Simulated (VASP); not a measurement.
Take Pb (fcc), against free atoms with fixed spin, no spin–orbit coupling (which would lower the value markedly in Pb) and no zero-point term, in VASP with PAW potentials, and its cohesive energy.

One run gives 3.00 eV/atom. Which level is it?
A) LDA
B) PW91
C) RPBE
D) PBE-D3(BJ)

B, PW91.  The others give 3.34 (PBE-D3(BJ)), 2.50 (RPBE), 3.79 (LDA).

Only levels that ran to the end are used. Left out are those held back, those with too coarse a band path, GW runs whose mesh misses a band edge, hybrids' fits of cells that aren't cubic and levels without matching references; a question may draw on a part of the rest.

The solid is elemental Pb in the fcc structure.
